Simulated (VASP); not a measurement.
OSZICAR of a VASP run on La (relaxed from the fcc structure, space group Fm-3m):

OSZICAR:
```
       N       E                     dE             d eps       ncg     rms          rms(c)
DAV:   1     0.922141123025E+02    0.92214E+02   -0.33187E+03  1008   0.127E+03
DAV:   2     0.647731096628E+00   -0.91566E+02   -0.90759E+02  1512   0.202E+02
DAV:   3    -0.495891616814E+01   -0.56066E+01   -0.53448E+01  1418   0.791E+01
DAV:   4    -0.532764115902E+01   -0.36872E+00   -0.36712E+00  1884   0.190E+01
DAV:   5    -0.534398965023E+01   -0.16348E-01   -0.16345E-01  1759   0.337E+00    0.198E+00
DAV:   6    -0.532910308425E+01    0.14887E-01   -0.11128E-02  1927   0.935E-01    0.115E+00
DAV:   7    -0.531936445157E+01    0.97386E-02   -0.67823E-03  1728   0.695E-01    0.910E-02
DAV:   8    -0.531929086082E+01    0.73591E-04   -0.38148E-04  1952   0.173E-01    0.139E-02
DAV:   9    -0.531930477504E+01   -0.13914E-04   -0.22874E-05  1872   0.546E-02    0.556E-03
DAV:  10    -0.531930780454E+01   -0.30295E-05   -0.28919E-06  1872   0.173E-02    0.180E-03
DAV:  11    -0.531930785109E+01   -0.46549E-07   -0.15294E-07  1792   0.380E-03
   1 F= -.53193079E+01 E0= -.53198170E+01  d E =-.531931E+01
       N       E                     dE             d eps       ncg     rms          rms(c)
DAV:   1    -0.588274799623E+01   -0.56344E+00   -0.15644E+01  1724   0.443E+01    0.345E+00
DAV:   2    -0.542683839131E+01    0.45591E+00   -0.92872E-01  1726   0.113E+01    0.144E+00
DAV:   3    -0.533968932308E+01    0.87149E-01   -0.55541E-01  1892   0.756E+00    0.416E-01
DAV:   4    -0.534034678049E+01   -0.65746E-03   -0.14650E-02  1901   0.144E+00    0.287E-01
DAV:   5    -0.534514291552E+01   -0.47961E-02   -0.16029E-02  1535   0.994E-01    0.253E-01
DAV:   6    -0.534465611615E+01    0.48680E-03   -0.11749E-02  1931   0.129E+00    0.332E-02
DAV:   7    -0.534465272832E+01    0.33878E-05   -0.37300E-04  1967   0.231E-01    0.217E-02
DAV:   8    -0.534464905458E+01    0.36737E-05   -0.45636E-05  1910   0.875E-02    0.769E-03
DAV:   9    -0.534465020605E+01   -0.11515E-05   -0.45423E-06  1653   0.179E-02    0.131E-03
DAV:  10    -0.534464989466E+01    0.31139E-06   -0.57019E-07  1252   0.762E-03
   2 F= -.53446499E+01 E0= -.53450252E+01  d E =-.253420E-01
       N       E                     dE             d eps       ncg     rms          rms(c)
DAV:   1    -0.535117741211E+01   -0.65272E-02   -0.17540E-01  1768   0.460E+00    0.384E-01
DAV:   2    -0.534567247379E+01    0.55049E-02   -0.13812E-02  1888   0.145E+00    0.140E-01
DAV:   3    -0.534484255656E+01    0.82992E-03   -0.48350E-03  1971   0.728E-01    0.403E-02
DAV:   4    -0.534485884851E+01   -0.16292E-04   -0.86708E-05  1913   0.994E-02    0.337E-02
DAV:   5    -0.534490820368E+01   -0.49355E-04   -0.16845E-04  1804   0.104E-01    0.134E-02
DAV:   6    -0.534490933321E+01   -0.11295E-05   -0.19629E-05  1975   0.539E-02    0.804E-04
DAV:   7    -0.534490932687E+01    0.63466E-08   -0.24093E-07  1073   0.522E-03
   3 F= -.53449093E+01 E0= -.53452641E+01  d E =-.256015E-01
```

Q: Which electronic solver shows in the log?

A: It is blocked Davidson (ALGO = Normal, or the opening steps of other solvers). The INCAR had ALGO = Normal.

Q: Can the final energy be trusted as converged?

A: Self-consistency was reached. It stopped with EDIFF = 1E-6, NELM = 100, NSW = 60 and EDIFFG = -0.01 after 3 ionic steps (PBEsol GGA, plane waves, VASP's PBE PAW potentials (set 64)). Energy and stress use the plane-wave basis of the starting cell.

The structure was generated: La was put into the fcc type (Fm-3m), which need not be its known phase. This run relaxes it. Symmetry was kept, so distortions that lower it aren't found.
